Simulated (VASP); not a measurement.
# Zn4Te3O (P4/mmm) in VASP: notebook

One crystal, Zn4Te3O, is run at these levels: PBE; tasks: relaxation of cell and atoms.

Everything below comes from runs of VASP 6.6.1. Logs are shortened: lines on timing, memory, paths and dates and some standing lists are left out, and cuts for length are marked.

## Step 1: The crystal as given

The structure is tetragonal, space group P4/mmm (No. 123). Conventional cell: a = 4.713 Å, b = 4.713 Å, c = 8.896 Å, α = 90.00°, β = 90.00°, γ = 90.00°. Zn (site symmetry 2mm) is surrounded by 4 Te at 2.81 to 2.86 Å and 1 Zn at 3.22 Å. Around Te (site symmetry 4/mmm) lie 8 Zn at 2.86 Å. Around Te (site symmetry 4mm) lie 1 Te at 2.62 Å and 4 Zn at 2.81 Å. Around O (site symmetry 4/mmm) lie 8 Te at 3.58 Å and 8 Zn at 3.69 Å.

The cell was built by a generator and needn't be a form met in nature.

## Step 2: Relaxation of cell and atoms, PBE

INCAR reads:

```
SYSTEM = Zn4Te3O
ALGO     = Fast           ! electronic algorithm
EDIFF    = 1E-4           ! SCF threshold, eV
EDIFFG   = -0.08          ! ionic threshold
ENCUT    = 520            ! plane-wave cutoff, eV
GGA      = PE             ! functional
IBRION   = 2              ! ionic algorithm
ISIF     = 3              ! what is computed and relaxed
ISMEAR   = 0              ! smearing method
LASPH    = .True.         ! aspherical terms in the spheres
LCHARG   = .False.        ! write CHGCAR
LREAL    = .False.        ! projectors in reciprocal space
LWAVE    = .False.        ! write WAVECAR
NELM     = 60             ! most SCF steps
NSW      = 24             ! ionic steps
PREC     = Normal         ! precision mode
SIGMA    = 0.15           ! smearing width, eV
```

KPOINTS reads:

```
k-points
0
Gamma
  3 3 2
  0 0 0
```

POSCAR reads:

```
Zn4Te3O
1.0
    4.7128670300      0.0000000000      0.0000000000
    0.0000000000      4.7128670300      0.0000000000
    0.0000000000      0.0000000000      8.8958099800
Zn Te O
4 3 1
Direct
    0.0000000000      0.5000000000      0.3187899900
    0.5000000000      0.0000000000      0.3187899900
    0.0000000000      0.5000000000      0.6812100100
    0.5000000000      0.0000000000      0.6812100100
    0.0000000000      0.0000000000      0.5000000000
    0.5000000000      0.5000000000      0.1472300000
    0.5000000000      0.5000000000      0.8527700000
    0.0000000000      0.0000000000      0.0000000000
```

Potentials or basis: VASP PAW PBE potentials, release 64 (Zn, Te, O).

Launch:

```sh
$ cat potpaw_PBE.64/Zn/POTCAR potpaw_PBE.64/Te/POTCAR potpaw_PBE.64/O/POTCAR > POTCAR
$ mpirun -np 1 vasp_std > vasp.out
```

OUTCAR:

```text
SYSTEM = Zn4Te3O
   EDIFF = 1E-4
   EDIFFG = -0.08
   ENCUT = 520
   GGA = PE
   IBRION = 2
   ISIF = 3
   ISMEAR = 0
   LASPH = .True.
   LREAL = .False.
   NELM = 60
   NSW = 24
   PREC = Normal

 ion  position               nearest neighbor table
   1  0.000  0.500  0.319-   6 2.81   6 2.81   5 2.86   5 2.86
   2  0.500  0.000  0.319-   6 2.81   6 2.81   5 2.86   5 2.86
   3  0.000  0.500  0.681-   7 2.81   7 2.81   5 2.86   5 2.86
   4  0.500  0.000  0.681-   7 2.81   7 2.81   5 2.86   5 2.86
   5  0.000  0.000  0.500-   1 2.86   2 2.86   3 2.86   4 2.86   1 2.86   3 2.86   2 2.86   4 2.86

   6  0.500  0.500  0.147-   7 2.62   2 2.81   1 2.81   2 2.81   1 2.81
   7  0.500  0.500  0.853-   6 2.62   4 2.81   3 2.81   4 2.81   3 2.81
   8  0.000  0.000  0.000-

  LATTYP: Found a simple tetragonal cell.
 ALAT       =     4.7128670300
 C/A-ratio  =     1.8875580243

  Lattice vectors:

 A1 = (   4.7128670300,   0.0000000000,   0.0000000000)
 A2 = (   0.0000000000,   4.7128670300,   0.0000000000)
 A3 = (   0.0000000000,   0.0000000000,   8.8958099800)

Analysis of symmetry for initial positions (statically):
=====================================================================
 Subroutine PRICEL returns:
 Original cell was already a primitive cell.

 Routine SETGRP: Setting up the symmetry group for a
 simple tetragonal supercell.

 Subroutine GETGRP returns: Found 16 space group operations
 (whereof 16 operations were pure point group operations)
 out of a pool of 16 trial point group operations.

The static configuration has the point symmetry D_4h.

Analysis of symmetry for dynamics (positions and initial velocities):
=====================================================================
 Subroutine PRICEL returns:
 Original cell was already a primitive cell.

 Routine SETGRP: Setting up the symmetry group for a
 simple tetragonal supercell.

 Subroutine GETGRP returns: Found 16 space group operations
 (whereof 16 operations were pure point group operations)
 out of a pool of 16 trial point group operations.

The dynamic configuration has the point symmetry D_4h.

 Subroutine INISYM returns: Found 16 space group operations
 (whereof 16 operations are pure point group operations),
 and found     1 'primitive' translations

----------------------------------------------------------------------------------------

                                     Primitive cell

  volume of cell :     197.5859

  direct lattice vectors                    reciprocal lattice vectors
     4.712867030  0.000000000  0.000000000     0.212185066  0.000000000  0.000000000
     0.000000000  4.712867030  0.000000000     0.000000000  0.212185066  0.000000000
     0.000000000  0.000000000  8.895809980     0.000000000  0.000000000  0.112412473

  length of vectors
     4.712867030  4.712867030  8.895809980     0.212185066  0.212185066  0.112412473

  position of ions in fractional coordinates (direct lattice)
     0.000000000  0.500000000  0.318789990
     0.500000000  0.000000000  0.318789990
     0.000000000  0.500000000  0.681210010
     0.500000000  0.000000000  0.681210010
     0.000000000  0.000000000  0.500000000
     0.500000000  0.500000000  0.147230000
     0.500000000  0.500000000  0.852770000
     0.000000000  0.000000000  0.000000000

  ion indices of the primitive-cell ions
   primitive index   ion index
                 1           1
                 2           2
                 3           3
                 4           4
                 5           5
                 6           6
                 7           7
                 8           8

----------------------------------------------------------------------------------------

 KPOINTS: k-points

Automatic generation of k-mesh.
 Grid dimensions read from file:
 generate k-points for:    3    3    2

 Generating k-lattice:

  Cartesian coordinates                     Fractional coordinates (reciprocal lattice)
     0.070728355  0.000000000  0.000000000     0.333333333  0.000000000  0.000000000
     0.000000000  0.070728355  0.000000000     0.000000000  0.333333333  0.000000000
     0.000000000  0.000000000  0.056206237     0.000000000  0.000000000  0.500000000

  Length of vectors
     0.070728355  0.070728355  0.056206237

  Shift w.r.t. Gamma in fractional coordinates (k-lattice)
     0.000000000  0.000000000  0.000000000

 Subroutine IBZKPT returns following result:
 ===========================================

 Found      6 irreducible k-points:

 Following reciprocal coordinates:
            Coordinates               Weight
  0.000000  0.000000  0.000000      1.000000
  0.333333  0.000000  0.000000      4.000000
  0.333333  0.333333  0.000000      4.000000
  0.000000  0.000000  0.500000      1.000000
  0.333333  0.000000  0.500000      4.000000
  0.333333  0.333333  0.500000      4.000000
   k-points           NKPTS =      6   k-points in BZ     NKDIM =      6   number of bands    NBANDS=     43
   number of dos      NEDOS =    301   number of ions     NIONS =      8
   total plane-waves  NPLWV =  39200
   dimension x,y,z NGX =    28 NGY =   28 NGZ =   50
   dimension x,y,z NGXF=    56 NGYF=   56 NGZF=  100
   ions per type =               4   3   1
   NGX,Y,Z   is equivalent  to a cutoff of   9.88,  9.88,  9.34 a.u.
   NGXF,Y,Z  is equivalent  to a cutoff of  19.75, 19.75, 18.69 a.u.
 SYSTEM =  Zn4Te3O
   PREC   = normal    normal or accurate (medium, high low for compatibility)
   ISTART =      0    job   : 0-new  1-cont  2-samecut
   ICHARG =      2    charge: 1-file 2-atom 10-const
   ISPIN  =      1    spin polarized calculation?
   LNONCOLLINEAR =      F non collinear calculations
   LSORBIT =      F    spin-orbit coupling
   LASPH  =      T    aspherical Exc in radial PAW
   ENCUT  =  520.0 eV  38.22 Ry    6.18 a.u.   8.76  8.76 16.54*2*pi/ulx,y,z
   NELM   =     60;   NELMIN=  2; NELMDL= -5     # of ELM steps
   EDIFF  = 0.1E-03   stopping-criterion for ELM
   LREAL  =      F    real-space projection
   EDIFFG = -.8E-01   stopping-criterion for IOM
   NSW    =     24    number of steps for IOM
   IBRION =      2    ionic relax: 0-MD 1-quasi-New 2-CG
   NFREE  =      1    steps in history (QN), initial steepest desc. (CG)
   ISIF   =      3    stress and relaxation
   ISYM   =      2    0-nonsym 1-usesym 2-fastsym
   POTIM  = 0.5000    time-step for ionic-motion
   TEBEG  =    0.0;   TEEND  =   0.0 temperature during run
   PSTRESS=    0.0 pullay stress
   NELECT =      72.0000    total number of electrons
   NUPDOWN=      -1.0000    fix difference up-down
   EMIN   =  10.00;   EMAX   =-10.00  energy-range for DOS
   EFERMI =   0.00;   METHOD = LEGACY
   ISMEAR =     0;   SIGMA  =   0.15  broadening in eV -4-tet -1-fermi 0-gaus
   EFERMI_NEDOS =   21; number of points for ismear=-14 and -15
   IALGO  =     68    algorithm
   IMIX   =      4    mixing-type and parameters
     AMIX     =   0.40;   BMIX     =  1.00
     AMIX_MAG =   1.60;   BMIX_MAG =  1.00
  volume/ion in A,a.u.               =      24.70       166.67
  Fermi-wavevector in a.u.,A,eV,Ry     =   1.169321  2.209696 18.603400  1.367311
  Thomas-Fermi vector in A             =   2.305795
   LORBIT       =      0    0 simple, 1 ext, 2 COOP (PROOUT), +10 PAW based schemes
   GGA     = PE    functional components
   LHFCALC =     F    Hartree Fock is set to
   AEXX    =    0.0000 exact exchange contribution
   IVDW    =     0    specifies the selected vdW correction
   LEPSILON=     F    determine dielectric tensor
   LRPA    =     F    only Hartree local field effects (RPA)
 conjugate gradient relaxation of ions
 non-spin polarized calculation
 RMM-DIIS sequential band-by-band and
 Gauss-broadening in eV      SIGMA  =   0.15
  energy-cutoff  :      520.00
  volume of cell :      197.59
 maximum number of plane-waves:      5353
   NGX = 17   NGY = 17   NGZ = 33

--------------------------------------- Ionic step        1  -------------------------------------------

 number of electron      72.0000112 magnetization

 Free energy of the ion-electron system (eV)
  ---------------------------------------------------
  ext. energy  EPLUGINS =         0.00000000
  ---------------------------------------------------
  free energy    TOTEN  =       -16.22727829 eV

  energy without entropy =      -16.13949490  energy(sigma->0) =      -16.18338659

------------------------ aborting loop because EDIFF is reached ----------------------------------------

  FORCE on cell =-STRESS in cart. coord.  units (eV):
  Direction    XX          YY          ZZ          XY          YZ          ZX
  --------------------------------------------------------------------------------------
  -------------------------------------------------------------------------------------
  Total       -2.0522976     -2.0522976      4.9380677      0.0000000     -0.0000000      0.0000000
  in kB      -16.6415988    -16.6415988     40.0416301      0.0000000     -0.0000000      0.0000000
  external PRESSURE =       2.2528109 kB  Pullay stress =       0.0000000 kB

 VOLUME and BASIS-vectors are now :
 -----------------------------------------------------------------------------
  energy-cutoff  :      520.00
  volume of cell :      197.59
      direct lattice vectors                 reciprocal lattice vectors
     4.712867030  0.000000000  0.000000000     0.212185066  0.000000000  0.000000000
     0.000000000  4.712867030  0.000000000     0.000000000  0.212185066  0.000000000
     0.000000000  0.000000000  8.895809980     0.000000000  0.000000000  0.112412473
[... 295 lines left out ...]
 POSITION                                       TOTAL-FORCE (eV/Angst)
 -----------------------------------------------------------------------------------
      0.00000      2.33770      2.92319         0.000000     -0.000000      0.004519
      2.33770     -0.00000      2.92319        -0.000000     -0.000000      0.004519
      4.67541      2.33770      6.31939         0.000000      0.000000     -0.004519
      2.33770     -0.00000      6.31939        -0.000000      0.000000     -0.004519
      0.00000      4.67541      4.62129        -0.000000      0.000000      0.000000
      2.33770      2.33770      1.64572        -0.000000     -0.000000      0.114224
      2.33770      2.33770      7.59685        -0.000000      0.000000     -0.114224
      0.00000      4.67541      0.00000        -0.000000      0.000000      0.000000
 -----------------------------------------------------------------------------------
    total drift:                                0.000000     -0.000000      0.000000

  FREE ENERGIE OF THE ION-ELECTRON SYSTEM (eV)
  ---------------------------------------------------
  free  energy   TOTEN  =       -17.2325819565 eV

  energy  without entropy=      -17.1285092855  energy(sigma->0) =      -17.18054562

--------------------------------------- Ionic step        9  -------------------------------------------

 number of electron      72.0000022 magnetization

 Free energy of the ion-electron system (eV)
  ---------------------------------------------------
  ext. energy  EPLUGINS =         0.00000000
  ---------------------------------------------------
  free energy    TOTEN  =       -17.24440640 eV

  energy without entropy =      -17.14023943  energy(sigma->0) =      -17.19232292

 E-fermi :   2.9250     XC(G=0):  -9.1300

 val. band max:        2.8983531803   @ k =   0.3333   0.3333   0.0000
 cond. band min:       2.9429274159   @ k =   0.0000   0.0000   0.0000
 fundamental gap:      0.0445742356
 Fermi energy:         2.9250425962

 k-point     1 :       0.0000    0.0000    0.0000
  band No.  band energies     occupation
      1     -11.8376      2.00000
      2      -9.5309      2.00000
      3      -8.6533      2.00000
      4      -8.5890      2.00000
      5      -4.5685      2.00000
      6      -4.5024      2.00000
[... 287 lines left out ...]
 POSITION                                       TOTAL-FORCE (eV/Angst)
 -----------------------------------------------------------------------------------
      0.00000      2.35225      2.89550         0.000000     -0.000000      0.044902
      2.35225      4.70450      2.89550         0.000000     -0.000000      0.044902
      0.00000      2.35225      6.26445        -0.000000      0.000000     -0.044902
      2.35225     -0.00000      6.26445        -0.000000      0.000000     -0.044902
      0.00000     -0.00000      4.57998         0.000000      0.000000      0.000000
      2.35225      2.35225      1.65315         0.000000     -0.000000      0.026879
      2.35225      2.35225      7.50681        -0.000000      0.000000     -0.026879
      0.00000     -0.00000      0.00000         0.000000      0.000000      0.000000
 -----------------------------------------------------------------------------------
    total drift:                                0.000000      0.000000     -0.000000

  FREE ENERGIE OF THE ION-ELECTRON SYSTEM (eV)
  ---------------------------------------------------
  free  energy   TOTEN  =       -17.2444064048 eV

  energy  without entropy=      -17.1402394283  energy(sigma->0) =      -17.19232292

 reached required accuracy - stopping structural energy minimisation
```

Run time: 2.6 min. Hardware: 1 thread of Intel Xeon Platinum 8488C (Sapphire Rapids), shared host; peak memory 0.21 GiB.

What came out:

```yaml
Free_energy: -17.2444 eV
Relaxed_volume: 25.34 Å³/atom
Relaxed_cell: a = 4.704 Å, b = 4.704 Å, c = 9.160 Å, α = 90.00°, β = 90.00°, γ = 90.00°
Space_group_after_relaxing_to_0.05_Å: P4/mmm (No. 123)
Energy_gained_by_relaxing: 127.1 meV/atom
Ionic_steps: 9
Pressure_after_relaxing: 0.1 GPa
Largest_force_after_relaxing: 0.045 eV/Å
Band_gap_on_the_k_mesh: none (metal or under the smearing width)
```

Forces on the atoms (eV/Å):
```
Zn   0.000  0.000  0.045
Zn   0.000  0.000  0.045
Zn   0.000  0.000 -0.045
Zn   0.000  0.000 -0.045
Te   0.000  0.000  0.000
Te   0.000  0.000  0.027
Te   0.000  0.000 -0.027
O    0.000  0.000  0.000
```

The path:
| step | energy change (eV) | largest force (eV/Å) | pressure (GPa) | volume (Å³) |
| --- | --- | --- | --- | --- |
| 1 | 0.0000 | 3.9649 | 0.23 | 197.59 |
| 2 | -0.9270 | 0.8125 | -0.18 | 198.46 |
| 3 | -0.9788 | 0.3537 | 0.48 | 198.63 |
| 4 | -0.9493 | 0.5139 | 1.35 | 198.94 |
| 5 | -0.9885 | 0.0601 | 0.62 | 198.74 |
| 6 | -1.0004 | 0.1469 | -0.22 | 201.72 |
| 7 | -1.0006 | 0.1455 | 0.07 | 201.80 |
| 8 | -1.0053 | 0.1142 | 0.11 | 202.04 |
| 9 | -1.0171 | 0.0449 | 0.06 | 202.73 |

Final structure:
```
Zn Te O
1.0
     4.70450    0.00000    0.00000
     0.00000    4.70450    0.00000
     0.00000    0.00000    9.15996
Zn Te O
4 3 1
Direct
  0.00000 0.50000 0.31610
  0.50000 0.00000 0.31610
  0.00000 0.50000 0.68390
  0.50000 0.00000 0.68390
  0.00000 0.00000 0.50000
  0.50000 0.50000 0.18048
  0.50000 0.50000 0.81952
  0.00000 0.00000 0.00000
```

Caveat: the k mesh is coarse (spacing up to 0.44 Å⁻¹), so the values aren't converged; the relaxation stopped at a loose force limit of 0.08 eV/Å, so its end isn't a converged minimum.

(Continued in part 2 of 2.)
